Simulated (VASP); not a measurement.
A convergence study with VASP on Zn (space group no. 194 when undisturbed): a few settings are varied, all else stays as given below, so the limit is that of these other settings. One atom is moved off its site, so that forces are finite.

```
CELL_PARAMETERS angstrom
      1.33665    -2.31515     0.00000
      1.33665     2.31515     0.00000
      0.00000     0.00000     4.97475
ATOMIC_POSITIONS crystal
  Zn 0.33333 0.66667 0.26005
  Zn 0.66667 0.33333 0.75000
```

These are PBE GGA, VASP's PBE PAW potentials (set 64) (plane waves; VASP) values and carry that method's errors. The last row used: 300 eV cut-off, 14×14×7 Γ-centred mesh, Gaussian smearing of 0.10 eV, potentials Zn.

```tsv
setting	E (eV/atom)	pressure (GPa)	largest force (eV/Å)	irreducible k-points
EDIFF = 1E-01	-1.1042	10.11	0.100	144
EDIFF = 1E-02	-1.1043	11.62	0.102	144
EDIFF = 1E-03	-1.1021	-0.69	0.108	144
EDIFF = 1E-04	-1.1021	0.01	0.108	144
EDIFF = 1E-05	-1.1021	-1.02	0.108	144
EDIFF = 1E-06	-1.1021	(withheld)	0.108	144
EDIFF = 1E-07	-1.1021	-0.92	0.109	144
EDIFF = 1E-08	-1.1021	-0.92	0.109	144
EDIFF = 1E-10	-1.1021	-0.92	0.109	144
EDIFF = 1E-12	-1.1021	-0.92	0.109	144
```

Complete the blank.
- EDIFF = 1E-06, pressure (GPa): -0.89

Left out are rungs that failed or repeat a setting and relaxations that didn't move; long series are thinned to 24 rows.

The structure is a typed Zn crystal (space group no. 194). The cell was not relaxed at this level, it is distorted from the ideal structure.
